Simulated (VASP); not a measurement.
# KNH₂: screened Coulomb integrals of an active space by constrained RPA

KNH₂, molecule in box, 4 atoms in the cell.

| Functional | Screened U within a state, mean (eV) | Screened U' between states, mean (eV) | Screened J (eV) | Bare U within a state, mean (eV) | Bare U' between states, mean (eV) | Time (s) |
|---|---|---|---|---|---|---|
| LDA | 6.66 | 4.41 | 0.05 | 10.35 | 5.48 | 235 |
| PBE | 6.59 | 4.29 | 0.05 | 10.38 | 5.42 | 220 |
| r2SCAN | 7.06 | 4.53 | 0.05 | 10.39 | 5.38 | 684 |
| PBE0 | 7.45 | 4.73 | 0.04 | 10.42 | 5.31 | 254 |
| HSE06 | 7.21 | 4.58 | 0.04 | 10.43 | 5.34 | 288 |

Limits: the periodic box is only 6.05 Å wide at its narrowest and no larger one was tried.

## Input of the first row

INCAR.step1:
```
SYSTEM = KH2N
ALGO = Normal
EDIFF = 1E-7
ENCUT = 420
GGA = CA
ISMEAR = -1
LASPH = .True.
LCHARG = .False.
LWAVE = .True.
NELM = 150
PREC = Accurate
SIGMA = 0.02
```

INCAR.step2, as INCAR.step1 but for:
```
- ALGO = Normal
- NELM = 150
+ ALGO = Exact
+ LOPTICS = .True.
+ NBANDS = 128
+ NELM = 1
```

INCAR.step3:
```
SYSTEM = KH2N
ALGO = CRPA
ENCUT = 420
ENCUTGW = 90
GGA = CA
ISMEAR = -1
LASPH = .True.
LCHARG = .False.
LOCALIZED_BASIS = BLOCH
LWAVE = .False.
NBANDS = 128
NCRPA_BANDS = 8 9
NTARGET_STATES = 8 9
PREC = Accurate
PRECFOCK = Fast
SIGMA = 0.02
```

KPOINTS:
```
k-points
0
Gamma
  1 1 1
```

POSCAR:
```
KH2N
1.0
    7.9100000000      0.0000000000      0.0000000000
    0.0000000000      6.0500000000      0.0000000000
    0.0000000000      0.0000000000      7.0600000000
N K H
1 1 2
Direct
    0.4335398200      0.4842148700      0.4672308900
    0.6840075800      0.4131570200      0.6457294600
    0.3159924200      0.4192231500      0.4855595000
    0.4183185900      0.5868429800      0.3542705400
```

Commands (each step's output is kept before the next begins):
```
cat potpaw_LDA.64/N_GW/POTCAR potpaw_LDA.64/K_sv_GW/POTCAR potpaw_LDA.64/H_GW/POTCAR > POTCAR
cp INCAR.step1 INCAR
mpirun -np 4 vasp_std > vasp.out
cp INCAR.step2 INCAR
mpirun -np 4 vasp_std > vasp.out
cp INCAR.step3 INCAR
mpirun -np 4 vasp_std > vasp.out
```

Changes of the last row against the first:
```
(all steps)
- GGA = CA
+ GGA = PE
+ LHFCALC = True
+ HFSCREEN = 0.2
- cat potpaw_LDA.64/N_GW/POTCAR potpaw_LDA.64/K_sv_GW/POTCAR potpaw_LDA.64/H_GW/POTCAR > POTCAR
+ cat potpaw_PBE.64/N_GW/POTCAR potpaw_PBE.64/K_sv_GW/POTCAR potpaw_PBE.64/H_GW/POTCAR > POTCAR
```

VASP 6.6.1 took 235 s on 4 cores (Intel Xeon Platinum 8488C (Sapphire Rapids)), a shared host.
